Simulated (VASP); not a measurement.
All values below come from PBE GGA, VASP's PBE PAW potentials (set 64) (plane waves; VASP 6.6.1).

Input for VASP

**INCAR**
```
PREC = Accurate
LMAXMIX = 4   # l cut-off of mixed one-centre charges
NELM = 100
LASPH = .TRUE.
NSW = 60
GGA = PE
ISMEAR = 0   # Gaussian
LCHARG = .FALSE.
EDIFF = 1E-6   # SCF stop (eV)
LREAL = .FALSE.   # projection in real space or not
SYSTEM = SrSe
IBRION = 2   # conjugate gradients
ENCUT = 400
ISIF = 3
LWAVE = .FALSE.
EDIFFG = -0.01   # ionic stop
SIGMA = 0.05   # width (eV)
ALGO = Normal   # blocked Davidson
```

KPOINTS:
```
Automatic mesh
0
Gamma
7 7 7
0 0 0
```

**POSCAR**
```
SrSe
1
   -0.0000000000     3.1503374139     3.1503374139
    3.1503374139    -0.0000000000     3.1503374139
    3.1503374139     3.1503374139    -0.0000000000
Sr Se
1 1
Direct
  0.0000000000   0.0000000000   0.0000000000
  0.5000000000   0.5000000000   0.5000000000
```

POTCAR, in this order: Sr_sv Se (PBE.64 set). Program: vasp_std.

The run wrote:

**OSZICAR**
```
       N       E                     dE             d eps       ncg     rms          rms(c)
DAV:   1     0.655344777604E+02    0.65534E+02   -0.63891E+03   480   0.974E+02
DAV:   2    -0.569312894965E+01   -0.71228E+02   -0.67899E+02   620   0.192E+02
DAV:   3    -0.940900330055E+01   -0.37159E+01   -0.37020E+01   676   0.424E+01
DAV:   4    -0.951179425357E+01   -0.10279E+00   -0.10271E+00   704   0.656E+00
DAV:   5    -0.951304122329E+01   -0.12470E-02   -0.12469E-02   664   0.746E-01    0.149E+01
DAV:   6    -0.926962873409E+01    0.24341E+00   -0.49837E-01   568   0.367E+00    0.956E+00
DAV:   7    -0.927251365565E+01   -0.28849E-02   -0.33616E-01   688   0.351E+00    0.196E+00
DAV:   8    -0.926989175557E+01    0.26219E-02   -0.49917E-02   584   0.115E+00    0.417E-01
DAV:   9    -0.927009832791E+01   -0.20657E-03   -0.16758E-03   584   0.299E-01    0.152E-01
DAV:  10    -0.927049416485E+01   -0.39584E-03   -0.36065E-04   564   0.137E-01    0.201E-02
DAV:  11    -0.927052087541E+01   -0.26711E-04   -0.37362E-05   672   0.386E-02    0.236E-02
DAV:  12    -0.927052402385E+01   -0.31484E-05   -0.61414E-06   588   0.165E-02    0.905E-03
DAV:  13    -0.927052407029E+01   -0.46436E-07   -0.28599E-07   396   0.396E-03
   1 F= -.92705241E+01 E0= -.92705241E+01  d E =-.927052E+01
```

OUTCAR:
```
------------------------ aborting loop because EDIFF is reached ----------------------------------------
  FORCE on cell =-STRESS in cart. coord.  units (eV):
  Direction    XX          YY          ZZ          XY          YZ          ZX
  --------------------------------------------------------------------------------------
  Total        0.0019597      0.0019597      0.0019597     -0.0000000      0.0000000     -0.0000000
  in kB        0.0502107      0.0502107      0.0502107     -0.0000000      0.0000000     -0.0000000
  external PRESSURE =       0.0502107 kB  Pullay stress =       0.0000000 kB
  volume of cell :       62.53
      direct lattice vectors                 reciprocal lattice vectors
     0.000000000  3.150337414  3.150337414    -0.158713158  0.158713158  0.158713158
     3.150337414  0.000000000  3.150337414     0.158713158 -0.158713158  0.158713158
     3.150337414  3.150337414  0.000000000     0.158713158  0.158713158 -0.158713158
 POSITION                                       TOTAL-FORCE (eV/Angst)
 -----------------------------------------------------------------------------------
      0.00000      0.00000      0.00000        -0.000000     -0.000000     -0.000000
      3.15034      3.15034      3.15034         0.000000      0.000000      0.000000
 -----------------------------------------------------------------------------------
    total drift:                               -0.000000      0.000000      0.000000
  FREE ENERGIE OF THE ION-ELECTRON SYSTEM (eV)
  ---------------------------------------------------
  free  energy   TOTEN  =        -9.2705240703 eV

  energy  without entropy=       -9.2705240703  energy(sigma->0) =       -9.27052407

 reached required accuracy - stopping structural energy minimisation
```
(Selected blocks of OUTCAR.)

The compound is SrSe in the rock salt structure. It was relaxed first. The start is the result of an earlier pass.
